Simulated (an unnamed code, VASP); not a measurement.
# InS (In2S2 3 layers, AB): VASP beside the unnamed code, part 2 of 2

One calculation is typed for both programs; each brings its own data sets. How far apart do they land? Of the first pair: The structure shown is the start of the unnamed-code relaxation below; VASP solves that cell, so the two are compared at the walk's first step.

VASP 6.6.1 and the unnamed code.

So far: Set-up; the unnamed code: relaxation, PBE with D3(BJ).

## 3. VASP: single point, PBE with D3(BJ), start cell, pair 1

Level of this step: PBE with D3(BJ); plane waves and PAW (S, In_d) (VASP).

The same cell, functional, mesh and smearing now go to VASP, with its own data sets.

Lines of VASP's logs that name or quote its potential files are left out.

The input, INCAR:

```
SYSTEM = InS
PREC = Accurate
ENCUT = 400
EDIFF = 1E-06
NELM = 120
ISMEAR = -1
SIGMA = 0.05
LREAL = .FALSE.
ALGO = Normal
GGA = PE
IVDW = 12
NBANDS = 70
LORBIT = 11
LWAVE = .FALSE.
LCHARG = .FALSE.
ISIF = 2
LDIPOL = .TRUE.
IDIPOL = 3
DIPOL = 0.5 0.5 0.5
LVHAR = .TRUE.
LASPH = .TRUE.
GGA_COMPAT = .FALSE.
EFERMI = MIDGAP
NELMDL = -8
KPAR = 2
```

The input, POSCAR:

```
InS
1.0
    3.9000000000      0.0000000000      0.0000000000
   -1.9500000000      3.3774990000      0.0000000000
    0.0000000000      0.0000000000     73.0376680000
S In
6 6
Direct
    0.3333333333      0.6666666667      0.3559806975
    0.3333333333      0.6666666667      0.4246104353
    0.6666666666      0.3333333334      0.4656851311
    0.6666666666      0.3333333334      0.5343148689
    0.3333333333      0.6666666667      0.5753895647
    0.3333333333      0.6666666667      0.6440193025
    1.0000000000      0.0000000000      0.3708535437
    1.0000000000      0.0000000000      0.4097375891
    0.3333333333      0.6666666667      0.4805579773
    0.3333333333      0.6666666667      0.5194420227
    1.0000000000      0.0000000000      0.5902624109
    1.0000000000      0.0000000000      0.6291464563
```

The input, KPOINTS:

```
Automatic mesh
0
Gamma
12 12 1
0 0 0
```

Potentials, in the order of the species: S and In_d (PBE family, release 64).

Launch:

```
$ mpirun -np 2 vasp_std
```

Numbers of over 12 decimals in the logs are rounded to 6 here.

Output:

```text
[banner, memory and clock lines left out]
running    2 mpi-ranks, on    1 nodes
 distrk:  each k-point on    1 cores,    2 groups
 distr:  one band on    1 cores,    1 groups

 POSCAR found type information on POSCAR S In
 POSCAR found :  2 types and      12 ions
 LDA part: xc-table for (Slater+PW92), standard interpolation
|                                                                             |
|           W    W    AA    RRRRR   N    N  II  N    N   GGGG   !!!           |
|           W    W   A  A   R    R  NN   N  II  NN   N  G    G  !!!           |
|           W    W  A    A  R    R  N N  N  II  N N  N  G       !!!           |
|           W WW W  AAAAAA  RRRRR   N  N N  II  N  N N  G  GGG   !            |
|           WW  WW  A    A  R   R   N   NN  II  N   NN  G    G                |
|           W    W  A    A  R    R  N    N  II  N    N   GGGG   !!!           |
|                                                                             |
|     One of the lattice vectors is very long (>50 A), but AMIN is rather     |
|     large. This can spoil convergence since charge sloshing might occur     |
|     along the long lattice vector. If problems with convergence are         |
|     observed, try to decrease AMIN to a smaller value (e.g. 0.01).          |
|     Note: This warning only applies if the self-consistency cycle is        |
|     used.                                                                   |
|                                                                             |

 POSCAR, INCAR and KPOINTS ok, starting setup
 FFT: planning ... GRIDC
 FFT: planning ... GRID_SOFT
 FFT: planning ... GRID
 WAVECAR not read
 entering main loop
       N       E                     dE             d eps       ncg     rms          rms(c)
DAV:   1     0.952651816262E+03    0.95265E+03   -0.41977E+04  3300   0.113E+03
DAV:   2     0.806182612214E+02   -0.87203E+03   -0.85353E+03  3146   0.319E+02
DAV:   3    -0.433817739832E+02   -0.12400E+03   -0.12255E+03  3392   0.157E+02
DAV:   4    -0.483272131273E+02   -0.49454E+01   -0.49198E+01  3078   0.342E+01
DAV:   5    -0.485724834828E+02   -0.24527E+00   -0.24518E+00  3696   0.732E+00
DAV:   6    -0.485807266833E+02   -0.82432E-02   -0.82428E-02  4046   0.122E+00
DAV:   7    -0.485809843346E+02   -0.25765E-03   -0.25764E-03  4160   0.210E-01
DAV:   8    -0.485809922285E+02   -0.78940E-05   -0.78939E-05  4090   0.369E-02    0.168E+01
DAV:   9    -0.461630179613E+02    0.24180E+01   -0.46970E+00  3480   0.223E+01    0.113E+01
DAV:  10    -0.462250268515E+02   -0.62009E-01   -0.33096E+00  3942   0.846E+00    0.272E+00
DAV:  11    -0.461469487562E+02    0.78078E-01   -0.46041E-01  3814   0.567E+00    0.297E+00
DAV:  12    -0.461517582513E+02   -0.48095E-02   -0.51480E-02  3050   0.915E-01    0.209E+00
DAV:  13    -0.461549124063E+02   -0.31542E-02   -0.79119E-03  3642   0.869E-01    0.126E+00
DAV:  14    -0.461536788058E+02    0.12336E-02   -0.52907E-03  3906   0.453E-01    0.442E-01
[...]
DAV:  21    -0.461533593209E+02    0.86012E-05   -0.20937E-06  2324   0.135E-02    0.243E-02
DAV:  22    -0.461533690652E+02   -0.97443E-05   -0.92600E-07  1938   0.687E-03    0.172E-02
DAV:  23    -0.461534006569E+02   -0.31592E-04   -0.21736E-06  2166   0.701E-03    0.678E-03
DAV:  24    -0.461534150135E+02   -0.14357E-04   -0.64825E-07  2026   0.407E-03    0.264E-03
DAV:  25    -0.461534226944E+02   -0.76810E-05   -0.23369E-07  1874   0.331E-03    0.272E-03
DAV:  26    -0.461534345036E+02   -0.11809E-04   -0.25033E-07  1918   0.379E-03    0.240E-03
DAV:  27    -0.461534507952E+02   -0.16292E-04   -0.94396E-07  2046   0.312E-03    0.467E-03
DAV:  28    -0.461534512009E+02   -0.40566E-06   -0.74975E-08  1888   0.231E-03
   1 F= -.49218435E+02 E0= -.49218432E+02  d E =-.457608E-05
```

From OUTCAR (step 3):

```text
ion  position               nearest neighbor table
   1  0.333  0.667  0.356-   7 2.50   7 2.50   7 2.50
   2  0.333  0.667  0.425-   8 2.50   8 2.50   8 2.50
   3  0.667  0.333  0.466-   9 2.50   9 2.50   9 2.50
   4  0.667  0.333  0.534-  10 2.50  10 2.50  10 2.50
   5  0.333  0.667  0.575-  11 2.50  11 2.50  11 2.50
   6  0.333  0.667  0.644-  12 2.50  12 2.50  12 2.50
   7  0.000  0.000  0.371-   1 2.50   1 2.50   1 2.50   8 2.84
   8  0.000  0.000  0.410-   2 2.50   2 2.50   2 2.50   7 2.84
   9  0.333  0.667  0.481-   3 2.50   3 2.50   3 2.50  10 2.84
  10  0.333  0.667  0.519-   4 2.50   4 2.50   4 2.50   9 2.84
  11  0.000  0.000  0.590-   5 2.50   5 2.50   5 2.50  12 2.84
  12  0.000  0.000  0.629-   6 2.50   6 2.50   6 2.50  11 2.84

  LATTYP: Found a hexagonal cell.
 ALAT       =     3.9000000000
 C/A-ratio  =    18.7276071795

 Subroutine GETGRP returns: Found 12 space group operations
 (whereof 12 operations were pure point group operations)

The static configuration has the point symmetry D_3h.

 Found     19 irreducible k-points:

   k-points           NKPTS =     19   k-points in BZ     NKDIM =     19   number of bands    NBANDS=     70

   dimension x,y,z NGX =    28 NGY =   28 NGZ =  480
   dimension x,y,z NGXF=    56 NGYF=   56 NGZF=  960

   ENCUT  =  400.0 eV  29.40 Ry    5.42 a.u.   6.36  6.36119.11*2*pi/ulx,y,z

   NELECT =     114.0000    total number of electrons

 k-points in reciprocal lattice and weights: Automatic mesh
   0.00000000  0.00000000  0.00000000       0.007
   0.08333333  0.00000000  0.00000000       0.042
   0.16666667  0.00000000  0.00000000       0.042
   0.25000000  0.00000000  0.00000000       0.042
   0.33333333  0.00000000  0.00000000       0.042
   0.41666667  0.00000000  0.00000000       0.042
   0.50000000  0.00000000  0.00000000       0.021
   0.08333333  0.08333333  0.00000000       0.042
   0.16666667  0.08333333  0.00000000       0.083
[...]
0.33333333  0.25000000  0.00000000       0.083
   0.33333333  0.33333333  0.00000000       0.014

 dipolmoment           0.000000      0.000000      0.000000 electrons x Angstroem

 average (electrostatic) potential at core
       1 -93.5593       2 -93.5874       3 -93.5535       4 -93.5535       5 -93.5874
       6 -93.5593       7-103.2786       8-103.2860       9-103.2602      10-103.2602
      11-103.2860      12-103.2786

 E-fermi :  -1.8067

 k-point     1 :       0.0000    0.0000    0.0000
  band No.  band energies     occupation
    ...
     53      -3.7692      2.00000
     54      -3.7692      2.00000
     55      -3.2664      2.00000
     56      -2.8672      2.00000
     57      -2.3514      1.99996
     58      -1.4031      0.00062
     59      -1.0707      0.00000
     60      -0.7218      0.00000
     61       0.1245      0.00000
     62       0.1653      0.00000
    ...

 k-point     2 :       0.0833    0.0000    0.0000
  band No.  band energies     occupation
    ...
     53      -3.8705      2.00000
     54      -3.8359      2.00000
     55      -3.0847      2.00000
     56      -2.7498      2.00000
     57      -2.3291      1.99994
     58      -1.0137      0.00000
     59      -0.7807      0.00000
     60      -0.4880      0.00000
     61       0.4493      0.00000
     62       0.4879      0.00000
    ...

 k-point     3 :       0.1667    0.0000    0.0000
  band No.  band energies     occupation
    ...
     53      -4.0582      2.00000
     54      -4.0149      2.00000
     55      -2.9308      2.00000
     56      -2.6830      2.00000
     57      -2.4082      1.99999
     58      -0.3556      0.00000
     59      -0.2477      0.00000
     60      -0.0747      0.00000
     61       0.8465      0.00000
     62       0.8728      0.00000
    ...

 Edisp (eV)   -3.06498

  Total       3.25088     3.25088     1.95408     0.00000     0.00000     0.00000
  in kB       5.41383     5.41383     3.25421     0.00000     0.00000     0.00000
  external pressure =        4.69 kB  Pullay stress =        0.00 kB

  energy-cutoff  :      400.00
  volume of cell :      962.07
      direct lattice vectors                 reciprocal lattice vectors
     3.900000000  0.000000000  0.000000000     0.256410256  0.148038534  0.000000000
    -1.950000000  3.377499000  0.000000000     0.000000000  0.296077068  0.000000000
     0.000000000  0.000000000 73.037668000     0.000000000  0.000000000  0.013691565

 POSITION                                       TOTAL-FORCE (eV/Angst)
 -----------------------------------------------------------------------------------
     -0.00000      2.25167     26.00000        -0.000000      0.000000     -0.626536
     -0.00000      2.25167     31.01256         0.000000     -0.000000      0.608612
      1.95000      1.12583     34.01256        -0.000000      0.000000     -0.599019
      1.95000      1.12583     39.02511        -0.000000      0.000000      0.599019
     -0.00000      2.25167     42.02511         0.000000      0.000000     -0.608612
     -0.00000      2.25167     47.03767        -0.000000      0.000000      0.626536
      0.00000      0.00000     27.08628        -0.000000     -0.000000      0.796898
      0.00000      0.00000     29.92628         0.000000      0.000000     -0.737243
     -0.00000      2.25167     35.09883        -0.000000     -0.000000      0.735125
     -0.00000      2.25167     37.93883         0.000000     -0.000000     -0.735125
      0.00000      0.00000     43.11139         0.000000      0.000000      0.737243
      0.00000      0.00000     45.95139        -0.000000     -0.000000     -0.796898
 -----------------------------------------------------------------------------------
    total drift:                                0.000001     -0.000003     -0.000000

  FREE ENERGIE OF THE ION-ELECTRON SYSTEM (eV)
  ---------------------------------------------------
  free  energy   TOTEN  =       -49.2184347216 eV

  energy  without entropy=      -49.2184301455  energy(sigma->0) =      -49.21843243

 vacuum level on the upper side and lower side of the slab         3.356         3.356

 total charge
# of ion       s       p       d       tot
------------------------------------------
    1        1.346   2.376   0.000   3.722
    2        1.348   2.374   0.000   3.722
    3        1.348   2.374   0.000   3.723
    4        1.348   2.374   0.000   3.723
    5        1.348   2.374   0.000   3.722
    6        1.346   2.376   0.000   3.722
    7        0.839   0.690   9.903  11.432
    8        0.840   0.691   9.902  11.434
    9        0.840   0.690   9.902  11.432
   10        0.840   0.690   9.902  11.432
   11        0.840   0.691   9.902  11.434
   12        0.839   0.690   9.903  11.432
--------------------------------------------------
tot         13.122  18.391  59.414  90.927

[... 3 further parts left out ...]
```

The gap is read on the k-mesh alone, so it is an upper bound where the band edges lie off the mesh.

## 4. Comparison

Known differences besides the potentials themselves: the unnamed code cuts the interaction across the vacuum, VASP repeats the sheet with a dipole correction (LDIPOL); the cutoff is 420 eV in the unnamed code and 400 eV in VASP. Total energies have different zeros and are not compared.

Forces on 7 of the 12 atoms, those with the largest forces and the largest differences (eV/Å; atoms numbered as in POSCAR):

```csv
atom,"unnamed code x, y, z","VASP x, y, z"
S1,"0.000, 0.000, -0.619","0.000, 0.000, -0.627"
In7,"0.000, 0.000, 0.788","0.000, 0.000, 0.797"
In8,"0.000, 0.000, -0.727","0.000, 0.000, -0.737"
In9,"0.000, 0.000, 0.727","0.000, 0.000, 0.735"
In10,"0.000, 0.000, -0.727","0.000, 0.000, -0.735"
In11,"0.000, 0.000, 0.727","0.000, 0.000, 0.737"
In12,"0.000, 0.000, -0.788","0.000, 0.000, -0.797"
```

The forces differ by 5.0 meV/Å r.m.s., which is 1.3 % of the r.m.s. force of 0.397 eV/Å (both taken over all components). Where the cell holds vacuum, a pressure given here is an average over it and none of the material.

## 5. The unnamed code: relaxation, PBE with D3(BJ)

This run makes the geometry at which the two programs are then compared.

The structure compared here is the end of the unnamed-code relaxation.

This is the run of step 2 again, met here at its other cell.

## 6. VASP: single point, PBE with D3(BJ), relaxed cell, pair 2

The same cell, functional, mesh and smearing now go to VASP, with its own data sets.

INCAR is that of step 3.

The input, POSCAR:

```
InS
1.0
    3.8792001181      0.0000000000      0.0000000000
   -1.9396000590      3.3594858486      0.0000000000
    0.0000000000      0.0000000000     73.0376682964
S In
6 6
Direct
    0.3333333333      0.6666666667      0.3543827048
    0.3333333333      0.6666666667      0.4252017905
    0.6666666666      0.3333333334      0.4646526412
    0.6666666666      0.3333333334      0.5353473588
    0.3333333333      0.6666666667      0.5747982095
    0.3333333333      0.6666666667      0.6456172952
    1.0000000000      0.0000000000      0.3706885616
    1.0000000000      0.0000000000      0.4089961043
    0.3333333333      0.6666666667      0.4808555595
    0.3333333333      0.6666666667      0.5191444405
    1.0000000000      0.0000000000      0.5910038957
    1.0000000000      0.0000000000      0.6293114384
```

KPOINTS is that of step 3.

Launch:

```
$ mpirun -np 2 vasp_std
```

Output:

```text
[banner, memory and clock lines left out]
running    2 mpi-ranks, on    1 nodes
[...]
LDA part: xc-table for (Slater+PW92), standard interpolation
 [... a notice as in an earlier step ...]

 POSCAR, INCAR and KPOINTS ok, starting setup
[...]
entering main loop
       N       E                     dE             d eps       ncg     rms          rms(c)
DAV:   1     0.950188512606E+03    0.95019E+03   -0.42085E+04  3300   0.113E+03
DAV:   2     0.801333848723E+02   -0.87006E+03   -0.85046E+03  3140   0.320E+02
DAV:   3    -0.437001655956E+02   -0.12383E+03   -0.12249E+03  3386   0.157E+02
DAV:   4    -0.484953270583E+02   -0.47952E+01   -0.47724E+01  3096   0.338E+01
[...]
DAV:  25    -0.463100725919E+02   -0.82159E-05   -0.10304E-07  1878   0.268E-03    0.240E-03
DAV:  26    -0.463100837953E+02   -0.11203E-04   -0.40584E-07  1932   0.171E-03    0.152E-03
DAV:  27    -0.463100842241E+02   -0.42878E-06   -0.35348E-08  1792   0.124E-03
   1 F= -.49395965E+02 E0= -.49395965E+02  d E =-.565970E-06
```

OUTCAR, selected parts (step 6):

```text
 Edisp (eV)   -3.08588

  Total      -0.20092    -0.20092    -0.10447    -0.00000     0.00000    -0.00000
  in kB      -0.33820    -0.33820    -0.17585    -0.00000     0.00000    -0.00000
  external pressure =       -0.28 kB  Pullay stress =        0.00 kB

 POSITION                                       TOTAL-FORCE (eV/Angst)
 -----------------------------------------------------------------------------------
     -0.00000      2.23966     25.88329         0.000000     -0.000000     -0.004004
     -0.00000      2.23966     31.05575         0.000000      0.000000      0.003356
      1.93960      1.11983     33.93715        -0.000000     -0.000000     -0.003850
      1.93960      1.11983     39.10052         0.000000     -0.000000      0.003850
     -0.00000      2.23966     41.98192        -0.000000     -0.000000     -0.003356
     -0.00000      2.23966     47.15438         0.000000     -0.000000      0.004004
      0.00000      0.00000     27.07423         0.000000     -0.000000      0.005332
      0.00000      0.00000     29.87212        -0.000000      0.000000     -0.005331
     -0.00000      2.23966     35.12057        -0.000000      0.000000      0.006809
     -0.00000      2.23966     37.91710        -0.000000      0.000000     -0.006809
      0.00000      0.00000     43.16555        -0.000000      0.000000      0.005331
      0.00000      0.00000     45.96344         0.000000     -0.000000     -0.005332
 -----------------------------------------------------------------------------------
    total drift:                                0.000001     -0.000000     -0.000000

  FREE ENERGIE OF THE ION-ELECTRON SYSTEM (eV)
  ---------------------------------------------------
  free  energy   TOTEN  =       -49.3959649074 eV

  energy  without entropy=      -49.3959643414  energy(sigma->0) =      -49.39596462

[... 1 part as in an earlier step ...]

[... 2 further parts left out ...]
[key lines of the parts left out:]
E-fermi :  -1.8787
```

## 7. Side by side

Both answers:

| quantity | unnamed code | VASP | difference |
| --- | --- | --- | --- |
| gap on the k mesh (eV) | 1.140 | 1.154 | -0.014 |

The largest component of a force difference here is 7 meV/Å. A gap on the mesh is an upper bound, since the band edges may lie between its points. Where the cell holds vacuum, a pressure given here is an average over it and none of the material.

## 8. Summary of results

```
r.m.s. force difference (single point, PBE with D3(BJ), start cell, pair 1)           : 1.3 % of the r.m.s. force
difference in gap on the k mesh (single point, PBE with D3(BJ), relaxed cell, pair 2) : -0.014 eV
```

The r.m.s. force difference is 1.3 % of the r.m.s. force (single point, PBE with D3(BJ), start cell, pair 1), within the 3 % picked in this series as the mark of a large difference. How closely two codes agree says nothing of how well the functional describes the real material.

[Lines on the potential files, build, host, timing and source positions are cut from VASP's logs without a mark.]

[Logs are printed without paths, hosts, clocks, repeated set-up lines and the standing remarks that a program may print on its own settings, such as how far it seeks lower states.]

[Hosts, paths, dates, database ids (printed as entryN), source tags and the programs' standing remarks are cut or masked in the printed files.]

[VASP runs that did not converge can be left out without a line of their own.]
